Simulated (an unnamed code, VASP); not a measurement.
**Cross-check of Os2W (Os-W-Os stack, (111) layers) between VASP and the unnamed code**

Aim: how closely do two programs agree when they are given the same cell, functional and k mesh? Of the first pair: The structure shown is the start of the unnamed-code relaxation below; VASP solves that cell, so the two are compared at the walk's first step.

Main program and level: unnamed code; plane waves, with VASP 6.6.1 beside it; PBE.

### 1. Set-up

The cell holds 3 atoms: 2 Os and 1 W. Its edges and angles: a = 2.815 Å, b = 2.815 Å, c = 32.995 Å, α = 90.0°, β = 90.0°, γ = 120.0°. It derives from Os2W. Vacuum lies along c. The height across the vacuum is the one that the program set for its solve, not the one typed.

### 2. The unnamed code: relaxation, PBE

The unnamed code runs on its PAW soft_1 files.

The two programs are compared at the cell with which this relaxation starts, whose forces are those of its first step.

input.yaml reads:

```yaml
crystal:
  lattice:
    - [2.81524, 0.0, 0.0]
    - [-1.40762, 2.43807, 0.0]
    - [0.0, 0.0, 15.59727]
  atoms:
    - { symbol: Os, position: [0.0, 0.0, 0.35262587] }
    - { symbol: W, position: [0.33333333, 0.66666667, 0.5] }
    - { symbol: Os, position: [0.66666667, 0.33333333, 0.64737413] }
  periodic: [true, true, false]
kpoints:
  mp_grid: { grid: [9, 9, 1] }
hamiltonian:
  xc: pbe
  pseudopotentials: { kind: paw, paw: { folder: soft_1 } }
scf:
  occupations: { method: gaussian, width: 0.1 }
output:
  forces: true
  stress: true
  eigenvalues: true
relax:
  adjacent_minimum: "off"
  f_tol: 0.05
  max_steps: 80
  cell: { stress_2d_tol: 0.02 }
```

Command:

```console
dft run input.yaml --threads 4 --pin off --max-ram 12288MiB --backend cpu --events-out ev --progress --plain --runs-dir out
```

Numbers of over 12 decimals in the logs are rounded to 6 here.

What it wrote:

```text
Warning: crystal.periodic: the lattice vector that does not repeat stood 0.000° off the slab's normal, 15.597 Å along it as the deck builds it. The run solves the slab on a vector along the normal, 32.995 Å long, with every atom where it was (on the deck's vector they left 11.00 Å outside them, and the widest stretch free of ions among them is 2.30 Å). A fractional position that the run reports is one of the run's ce [...]
The last accepted step is kept in <dir> (removed where the run ends without a failure and the disk answers)
crystal.periodic: the lattice vector that does not repeat stood 0.000° off the slab's normal, 15.597 Å along it as the deck builds it. The run solves the slab on a vector along the normal, 32.995 Å long, with every atom where it was (on the deck's vector they left 11.00 Å outside them, and the widest stretch free of ions among them is 2.30 Å). A fractional position that the run reports is one of the run's cell, which [...]
Engine: dft, aarch64-unknown-linux-gnu
Pseudopotentials: kind: paw
Pseudopotential: Os, paw, valence charge 16, recommended cutoff 420 eV (normal), soft_1/Os.paw
Pseudopotential: W, paw, valence charge 14, recommended cutoff 420 eV (normal), soft_1/W.paw
Functional definition: PBE
  parameter kappa = 0.804
  parameter beta = 0.066725
  exchange = pbe_x(kappa = kappa, mu = beta*pi^2/3)
  correlation = pbe_c(beta = beta)
Crystal: 3 atoms, lattice volume = 226.466 Å³
Basis set: ecut = 420 eV, 4467 PW (Γ), exchange–correlation on 40×40×450 points (8 copies of the dense FFT grid, shifted against one another)
Bands: 28, of which v1, the nominal top of the filled ones, is band 23 counted from 1 (22 counted from 0)
Symmetry: 12 space group operations
Space group: P-3m1 (ITA 164), of the structure as read, at distance tolerance 6.1e-5 Å
k-points: 12 of 81
Non-local potential: Os, projectors of the file, l = 0: 3, l = 1: 2, l = 2: 2, l = 3: 1
Non-local potential: W, projectors of the file, l = 0: 3, l = 1: 2, l = 2: 2, l = 3: 1
PAW form: soft (Blöchl's): semilocal exchange-correlation on the pseudo side does not see the compensation charge
PAW one-centre angular grid: Os, 590 points (default); XC on 64 Gauss nodes
PAW one-centre angular grid: W, 590 points (default); XC on 64 Gauss nodes
Initial density: superposition of atomic densities (neutral atoms: chi_scale 0, normalization atom)
Initial wavefunctions: pseudopotential atomic-orbital guess
Functional: x = pbe(κ = 0.804, μ = 0.219515), c = pbe(β = 0.066725)
SCF iter   1: F=—  HF=-33156.006260 eV  |F-HF|=—  |Δ(HF+E_count)|=         —  Δρ=2.73e-2  dr2=7.05e0  ethr=3.10e-3  ⟨swp⟩=13.2  Hψ=2581  notcnv=0
preconditioner: auto → LDOS  [metal: Δε(μ)=0.045 eV  Ē_g=4.899 eV  σ=0.100 eV  W_gap=0.25  n_scr=20 (ndim 8)  ℏωp=11.6 eV  f_vac=0.726  D(μ)=3.40/eV (n_scr^D=16)  β→1.0]
[...]
Crystal: 3 atoms, lattice volume = 212.065 Å³
iter 1 solved again at ethr=1.62e-5 eV; its pass at ethr=3.10e-3 eV (dr2=7.43e-3 eV) is discarded
SCF iter   1: F=—  HF=-33155.376192 eV  |F-HF|=—  |Δ(HF+E_count)|=         —  Δρ=1.69e-3  dr2=6.80e-3  ethr=1.62e-5  ⟨swp⟩=4.4  Hψ=2505  notcnv=0
preconditioner: auto → LDOS  [metal: Δε(μ)=0.016 eV  Ē_g=5.231 eV  σ=0.100 eV  W_gap=0.09  n_scr=22 (ndim 8)  ℏωp=12.0 eV  f_vac=0.738  D(μ)=4.69/eV (n_scr^D=20)  β→1.0]
SCF iter   2: F=—  HF=-33155.375109 eV  |F-HF|=—  |Δ(HF+E_count)|=   1.08e-3  Δρ=5.61e-4  dr2=2.68e-3  ethr=1.48e-5  ⟨swp⟩=3.5  Hψ=638  notcnv=0
SCF iter   3: F=—  HF=-33155.374968 eV  |F-HF|=—  |Δ(HF+E_count)|=   1.41e-4  Δρ=2.23e-4  dr2=2.01e-4  ethr=5.82e-6  ⟨swp⟩=2.8  Hψ=551  notcnv=0
SCF iter   4: F=—  HF=-33155.374910 eV  |F-HF|=—  |Δ(HF+E_count)|=   5.76e-5  Δρ=5.64e-5  dr2=3.16e-5  ethr=4.37e-7  ⟨swp⟩=3.7  Hψ=719  notcnv=0
SCF iter   5: F=—  HF=-33155.374911 eV  |F-HF|=—  |Δ(HF+E_count)|=   6.93e-7  Δρ=1.90e-5  dr2=6.68e-6  ethr=6.87e-8  ⟨swp⟩=2.5  Hψ=542  notcnv=0
SCF iter   6: F=-33155.374911 eV  HF=-33155.374912 eV  |F-HF|=7.25e-8  |Δ(HF+E_count)|=   4.31e-7  Δρ=4.72e-6  dr2=1.18e-7  ethr=6.52e-10  ⟨swp⟩=13.3  Hψ=2567  notcnv=0
SCF 5 converged in 6 iterations: F = -33155.374911 eV  dr2 = 1.18e-7
relax step   5: F+E_penalty+E_count = -33155.37491145 eV  Δ(F+E_penalty+E_count) = -4.308e-3 eV  max|allowed force component| = 4.938e-2 eV/Å  Δτ_max = 0.0133 Å  P = +0.218 N/m  Ω = 212.065 Å³  energy of the carried Pulay correction = +1.462e-3 eV  fix = [c, alpha, beta]  reactions: c +0.000 N/m  (6 SCF iters, dr2 threshold 3.00e-7 eV, accepted)
[...]
relax step   6: F+E_penalty+E_count = -33155.37515361 eV  Δ(F+E_penalty+E_count) = -2.422e-4 eV  max|allowed force component| = 9.570e-3 eV/Å  Δτ_max = 0.0064 Å  P = -0.017 N/m  Ω = 211.913 Å³  energy of the carried Pulay correction = +1.478e-3 eV  fix = [c, alpha, beta]  reactions: c -0.000 N/m  (6 SCF iters, dr2 threshold 5.59e-8 eV, accepted)
[...]
relax step   7: F+E_penalty+E_count = -33155.37350048 eV  Δ(F+E_penalty+E_count) = +1.653e-3 eV  max|allowed force component| = 8.875e-3 eV/Å  Δτ_max = 0.0000 Å  P = -0.008 N/m  Ω = 211.913 Å³  fix = [c, alpha, beta]  reactions: c -0.000 N/m  stress off target by 8.40e-3 N/m on what of the cell is left free  SCF on the basis re-selected at this cell (its energy is not comparable with the rows above)  (9 SCF iters)
basis re-selected at this cell: Δ(F+E_penalty+E_count) = +1.653e-3 eV, ΔP = +0.008 N/m vs the last step (what re-selecting the basis moved, of the pressure what is left beyond the Pulay correction that the steps carried, after the strain that the cell walked since its last selection, with what the two solves' SCF thresholds leave and, on support functions, any second-order correction that the steps lacked; it is no m [...]
SCF converged after 9 iterations
Free energy (F): -33155.373500 eV
Harris-Foulkes:  -33155.373500 eV  (|F-HF|=2.91e-11)
Internal energy: -33155.350555 eV  (E = F + TS)
E sigma→0 (E₀):  -33155.362028 eV
Entropy (-TS):   -0.022945 eV (-7.648 meV/atom)
Fermi energy:    -5.073757 eV
--- Per-component energies (eV) ---
  E_band       = -1560.151599
  E_kinetic    = 1403.759936
  E_local      = -183308.619432  (includes V_loc(G=0)·N_el)
  E_nonlocal   = 370.319093
  E_hartree    = 90678.753446
  E_xc         = -732.812572
  E_vxc        = -720.178947  (∫ρ·V_xc dr)
  E_paw        = -26672.907299  (= ΣΔE_a)
  E_vpaw       = -662.940233  (= ΣTr[D̂ρ^β])
  E_aug_tail   = 0.001033  (compensation charges beyond the density's cutoff)
  E_ewald      = 85106.155240
  E_smearing   = -0.022945  (= −TS)
  E_closure    = -0.000000  (closes the sum)
  Σ components = -33155.373500   (vs F -33155.373500, Δ=0.00e0)
--- Forces (eV/Å), atoms counted from 1 ---
  atom   1  Os     0.00000000     0.00000000     0.00887548
  atom   2  W      0.00000000     0.00000000     0.00000000
  atom   3  Os    -0.00000000    -0.00000000    -0.00887548
  max |Σ_I F_I| component: 1.73e-18 eV/Å
--- 2D stress c σ (N/m, compression-positive) ---
       -0.008395       0.000000      -0.000000
        0.000000      -0.008395      -0.000000
       -0.000000      -0.000000      -0.000000
  P = ½ c Tr σ = -0.0084 N/m
--- Band table (eV; the first three rows and the last of 12) ---
  k-point 0: bands = [... 19 lower, -6.8751, -6.8751, -6.1120, -6.1120, -5.7184, -4.4674, -4.0861, -4.0861, ... 1 higher]
  k-point 1: bands = [... 19 lower, -6.7052, -6.5235, -6.4485, -6.4140, -5.8098, -5.0844, -4.3964, -3.8993, ... 1 higher]
  k-point 2: bands = [... 19 lower, -7.2809, -6.3425, -5.8877, -5.2794, -5.2245, -5.2063, -4.7019, -3.9085, ... 1 higher]
  k-point 11: bands = [... 19 lower, -7.2402, -7.2402, -7.2339, -4.2756, -4.2756, -2.9866, -2.9866, -1.0626, ... 1 higher]
--- Relaxed structure (6 steps of the walk, 6 accepted, 1 SCFs on fresh bases) ---
  F+E_penalty+E_count = -33155.37350048 eV   max|allowed force component| = 8.875e-3 eV/Å   (the final SCF, on the basis selected at the relaxed cell)
  cell:  # Å, volume = 211.9130 Å³
    - [2.723281, 0.0, 0]
    - [-1.361641, 2.358431, 0]
    - [0, 0, 32.994536]
  atoms:
    - { symbol: Os, position: [3.907140224509289e-18, 0, 0.169295] }
    - { symbol: W, position: [0.333333, 0.666667, 0.236361] }
    - { symbol: Os, position: [0.666667, 0.333333, 0.303428] }
```

It took 9.8 s on 4 threads of Arm Neoverse V2, shared host; peak memory 0.55 GiB.

Reading the cycles: dr2 is the Hartree energy of the density residual (eV), the measure of convergence; HF is the Harris–Foulkes estimate of the energy, which meets the free energy F at convergence.

### 3. VASP: single point, PBE, start cell, pair 1

The same cell, functional, mesh and smearing now go to VASP, with its own data sets.

Lines of VASP's logs that name or quote its potential files are left out.

INCAR reads:

```
SYSTEM = Os2W
PREC = Accurate
ENCUT = 520
EDIFF = 1E-06
NELM = 120
ISMEAR = 0
SIGMA = 0.1
LREAL = .FALSE.
ALGO = Normal
GGA = PE
NBANDS = 17
LASPH = .TRUE.
LORBIT = 11
LWAVE = .FALSE.
LCHARG = .FALSE.
ISIF = 2
LDIPOL = .TRUE.
IDIPOL = 3
DIPOL = 0.5 0.5 0.236
LVHAR = .TRUE.
GGA_COMPAT = .FALSE.
NELMDL = -8
KPAR = 2
```

POSCAR reads:

```
Os2W
1.0
    2.8152400000      0.0000000000      0.0000000000
   -1.4076200000      2.4380700000      0.0000000000
    0.0000000000      0.0000000000     32.9945360000
Os W
2 1
Direct
    0.0000000000      0.0000000000      0.1666942975
    0.6666666667      0.3333333333      0.3060285194
    0.3333333333      0.6666666667      0.2363614084
```

KPOINTS reads:

```
Automatic mesh
0
Gamma
9 9 1
0 0 0
```

The projector-augmented-wave data sets are Os and W (PBE family, release 64).

Command:

```console
mpirun -np 2 vasp_std
```

What it wrote:

```text
[banner, memory and clock lines left out]
running    2 mpi-ranks, on    1 nodes
 distrk:  each k-point on    1 cores,    2 groups
 distr:  one band on    1 cores,    1 groups

 POSCAR found type information on POSCAR OsW
 POSCAR found :  2 types and       3 ions
 LDA part: xc-table for (Slater+PW92), standard interpolation
 POSCAR, INCAR and KPOINTS ok, starting setup
 FFT: planning ... GRIDC
 FFT: planning ... GRID_SOFT
 FFT: planning ... GRID
 WAVECAR not read
 entering main loop
       N       E                     dE             d eps       ncg     rms          rms(c)
DAV:   1     0.137014362471E+03    0.13701E+03   -0.75763E+03   408   0.960E+02
DAV:   2    -0.195492496163E+02   -0.15656E+03   -0.14697E+03   635   0.236E+02
DAV:   3    -0.347388438143E+02   -0.15190E+02   -0.14828E+02   532   0.750E+01
DAV:   4    -0.351376911288E+02   -0.39885E+00   -0.39006E+00   559   0.137E+01
DAV:   5    -0.351496881392E+02   -0.11997E-01   -0.11950E-01   615   0.194E+00
DAV:   6    -0.351499379856E+02   -0.24985E-03   -0.24961E-03   615   0.260E-01
DAV:   7    -0.351499478556E+02   -0.98700E-05   -0.98672E-05   614   0.405E-02
DAV:   8    -0.351499480544E+02   -0.19874E-06   -0.19847E-06   551   0.496E-03    0.241E+01
DAV:   9    -0.348118521312E+02    0.33810E+00   -0.14512E+01   620   0.250E+01    0.133E+01
DAV:  10    -0.414690925837E+02   -0.66572E+01   -0.98479E+01   688   0.434E+01    0.170E+01
DAV:  11    -0.326914542046E+02    0.87776E+01   -0.29338E+01   679   0.334E+01    0.188E+00
DAV:  12    -0.327620103835E+02   -0.70556E-01   -0.15266E+00   572   0.771E+00    0.186E+00
DAV:  13    -0.327470763078E+02    0.14934E-01   -0.33482E-02   542   0.142E+00    0.121E+00
DAV:  14    -0.327345302020E+02    0.12546E-01   -0.15467E-02   675   0.747E-01    0.869E-01
[...]
DAV:  21    -0.327182085776E+02   -0.81455E-04   -0.27451E-05   491   0.301E-02    0.224E-02
DAV:  22    -0.327182396491E+02   -0.31071E-04   -0.39228E-06   416   0.102E-02    0.199E-02
DAV:  23    -0.327182604666E+02   -0.20818E-04   -0.41948E-06   497   0.105E-02    0.133E-02
DAV:  24    -0.327182625342E+02   -0.20676E-05   -0.27289E-07   233   0.358E-03    0.687E-03
DAV:  25    -0.327182672002E+02   -0.46660E-05   -0.36068E-07   262   0.285E-03    0.204E-03
DAV:  26    -0.327182711457E+02   -0.39455E-05   -0.11282E-07   268   0.213E-03    0.217E-03
DAV:  27    -0.327182724064E+02   -0.12607E-05   -0.37740E-08   228   0.124E-03    0.157E-03
DAV:  28    -0.327182731138E+02   -0.70746E-06   -0.25253E-08   237   0.124E-03
   1 F= -.32718273E+02 E0= -.32704583E+02  d E =-.273808E-01
```

Hardware: 2 MPI ranks of Intel Xeon Platinum 8488C (Sapphire Rapids), shared host.

Parts of OUTCAR (step 3):

```text
ion  position               nearest neighbor table
   1  0.000  0.000  0.167-   3 2.82   3 2.82   3 2.82
   2  0.667  0.333  0.306-   3 2.82   3 2.82   3 2.82
   3  0.333  0.667  0.236-   1 2.82   1 2.82   2 2.82   2 2.82   1 2.82   2 2.82

  LATTYP: Found a hexagonal cell.
 ALAT       =     2.8152400000
 C/A-ratio  =    11.7199727199

 Subroutine GETGRP returns: Found 12 space group operations
 (whereof  6 operations were pure point group operations)

The static configuration has the point symmetry C_3v.
 The point group associated with its full space group is D_3d.

 Found     12 irreducible k-points:

   k-points           NKPTS =     12   k-points in BZ     NKDIM =     12   number of bands    NBANDS=     17

   dimension x,y,z NGX =    24 NGY =   24 NGZ =  250
   dimension x,y,z NGXF=    48 NGYF=   48 NGZF=  500

   ENCUT  =  520.0 eV  38.22 Ry    6.18 a.u.   5.23  5.23 61.35*2*pi/ulx,y,z

   NELECT =      22.0000    total number of electrons

 k-points in reciprocal lattice and weights: Automatic mesh
   0.00000000  0.00000000  0.00000000       0.012
   0.11111111  0.00000000  0.00000000       0.074
   0.22222222  0.00000000  0.00000000       0.074
   0.33333333  0.00000000  0.00000000       0.074
   0.44444444  0.00000000  0.00000000       0.074
   0.11111111  0.11111111  0.00000000       0.074
   0.22222222  0.11111111  0.00000000       0.148
   0.33333333  0.11111111  0.00000000       0.148
   0.44444444  0.11111111  0.00000000       0.074
   0.22222222  0.22222222  0.00000000       0.074
   0.33333333  0.22222222  0.00000000       0.148
   0.33333333  0.33333333  0.00000000       0.025

 dipolmoment           0.000000      0.000000     -0.000001 electrons x Angstroem

 average (electrostatic) potential at core
       1 -54.3870       2 -54.3870       3 -48.0433

 E-fermi :  -2.4261

 k-point     1 :       0.0000    0.0000    0.0000
  band No.  band energies     occupation
    ...
      8      -3.9687      2.00000
      9      -3.9687      2.00000
     10      -3.2952      2.00000
     11      -3.2952      2.00000
     12      -2.8826      2.00000
     13      -1.7756      0.00000
     14      -1.6029      0.00000
     15      -1.6029      0.00000
     16      -1.2444      0.00000
     17      -1.2444      0.00000

 k-point     2 :       0.1111    0.0000    0.0000
  band No.  band energies     occupation
    ...
      9      -3.6934      2.00000
     10      -3.5983      2.00000
     11      -3.5303      2.00000
     12      -3.0323      2.00000
     13      -2.3881      0.59069
     14      -1.8548      0.00000
     15      -1.3496      0.00000
     16      -1.1022      0.00000
     17      -0.6780      0.00000

 k-point     3 :       0.2222    0.0000    0.0000
  band No.  band energies     occupation
    ...
      9      -3.5393      2.00000
     10      -3.0872      2.00000
     11      -2.5864      1.97658
     12      -2.5660      1.95203
     13      -2.5225      1.82708
     14      -2.1157      0.00001
     15      -1.3302      0.00000
     16      -0.4784      0.00000
     17       0.5192      0.00000

  Total       -8.9209442     -8.9209489     -7.4122284      0.0000000      0.0000000      0.0000000
  in kB      -63.1128486    -63.1128819    -52.4391635      0.0000000      0.0000000      0.0000000
  external PRESSURE =     -59.5549647 kB  Pullay stress =       0.0000000 kB

  energy-cutoff  :      520.00
  volume of cell :      226.47
      direct lattice vectors                 reciprocal lattice vectors
     2.815240000  0.000000000  0.000000000     0.355209503  0.205080248  0.000000000
    -1.407620000  2.438070000  0.000000000     0.000000000  0.410160496  0.000000000
     0.000000000  0.000000000 32.994536000     0.000000000  0.000000000  0.030308049

 POSITION                                       TOTAL-FORCE (eV/Angst)
 -----------------------------------------------------------------------------------
      0.00000      0.00000      5.50000        -0.000000     -0.000000      1.603716
      1.40762      0.81269     10.09727         0.000000      0.000000     -1.603716
     -0.00000      1.62538      7.79863        -0.000000      0.000000      0.000000
 -----------------------------------------------------------------------------------
    total drift:                               -0.000000      0.000000      0.000005

  FREE ENERGIE OF THE ION-ELECTRON SYSTEM (eV)
  ---------------------------------------------------
  free  energy   TOTEN  =       -32.7182731138 eV

  energy  without entropy=      -32.6908923032  energy(sigma->0) =      -32.70458271

 vacuum level on the upper side and lower side of the slab         2.645         2.645

 total charge
# of ion       s       p       d       tot
------------------------------------------
    1        0.628   0.465   5.886   6.979
    2        0.628   0.465   5.886   6.979
    3        0.649   0.643   4.075   5.367
--------------------------------------------------
tot          1.906   1.574  15.846  19.326

[... 3 further parts left out ...]
```

The data set W keeps the semicore shell frozen, which is cheaper and a little less accurate.

### 4. Comparison

Known differences besides the potentials themselves: the unnamed code cuts the interaction across the vacuum, VASP repeats the sheet with a dipole correction (LDIPOL); the data sets hold 46 valence electrons in the unnamed code (on its PAW soft_1 files) and 22 in VASP; the cutoff is 420 eV in the unnamed code and 520 eV in VASP. Total energies have different zeros and are not compared.

Forces (eV/Å; atoms numbered as in POSCAR):

```
atom       unnamed x, y, z          VASP x, y, z
 Os1   0.000, 0.000, 1.510   0.000, 0.000, 1.604
 Os2  0.000, 0.000, -1.510  0.000, 0.000, -1.604
  W3   0.000, 0.000, 0.000   0.000, 0.000, 0.000
```

The forces differ by 44 meV/Å r.m.s., which is 5.8 % of the r.m.s. force of 0.756 eV/Å (both taken over all components). Where the cell holds vacuum, a pressure given here is an average over it and none of the material.

### 5. The unnamed code: relaxation, PBE

This run makes the geometry at which the two programs are then compared.

The structure compared here is the end of the unnamed-code relaxation.

This is the run of step 2 again, met here at its other cell.

(Continued in part 2 of 2.)

[Lines on the potential files, build, host, timing and source positions are cut from VASP's logs without a mark.]

[Logs are printed without paths, hosts, clocks, repeated set-up lines and the standing remarks that a program may print on its own settings, such as how far it seeks lower states.]

[Hosts, paths, dates, database ids (printed as entryN), source tags and the programs' standing remarks are cut or masked in the printed files.]

[VASP runs that did not converge can be left out without a line of their own.]
